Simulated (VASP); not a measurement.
Level of theory: PBE GGA with D3 dispersion (Becke-Johnson damping), VASP's PBE PAW potentials (set 64) (plane waves; VASP).

A VASP calculation is set up with these files.

### INCAR
```
LMAXMIX=4   # l cut-off of mixed one-centre charges
GGA=PE   # PBE
LORBIT=11
ISMEAR=0
SIGMA=0.05
LWAVE=F
LASPH=T   # aspherical one-centre terms
PREC=Accurate
ENCUT=520   # plane-wave cut-off (eV)
EDIFF=1E-7   # SCF stop (eV)
ICHARG=11   # fixed density
SYSTEM=Cu
LREAL=F
NELM=100
LCHARG=F
IVDW=12
ALGO=Normal   # blocked Davidson
```

**POSCAR**
```
Cu
1
    0.0000000000     1.7840571348     1.7840571348
    1.7840571348     0.0000000000     1.7840571348
    1.7840571348     1.7840571348     0.0000000000
Cu
1
Direct
  0.0000000000   0.0000000000   0.0000000000
```

File KPOINTS:
```
k-points along high-symmetry lines
15
Line-mode
Reciprocal
  0.000000   0.000000   0.000000 ! GAMMA
  0.500000   0.000000   0.500000 ! X

  0.500000   0.000000   0.500000 ! X
  0.625000   0.250000   0.625000 ! U

  0.375000   0.375000   0.750000 ! K
  0.000000   0.000000   0.000000 ! GAMMA

  0.000000   0.000000   0.000000 ! GAMMA
  0.500000   0.500000   0.500000 ! L

  0.500000   0.500000   0.500000 ! L
  0.500000   0.250000   0.750000 ! W

  0.500000   0.250000   0.750000 ! W
  0.500000   0.000000   0.500000 ! X
```

POTCAR, in this order: Cu (PBE.64 set). Program: vasp_std. Read from the step before: CHGCAR.

Question: What will the output report for the number of k-points along the path, repeated endpoints included (NKPTS), largest plane-wave count, number of space-group operations, FFT grid (NGX, NGY, NGZ)?

Answer: 
| Property | Value |
|---|---|
| number of k-points along the path, repeated endpoints included (NKPTS) | 90 |
| largest plane-wave count | 331 |
| number of space-group operations | 48 |
| FFT grid (NGX, NGY, NGZ) | 20 × 20 × 20 |

The compound is Cu in the fcc structure. It was relaxed first.
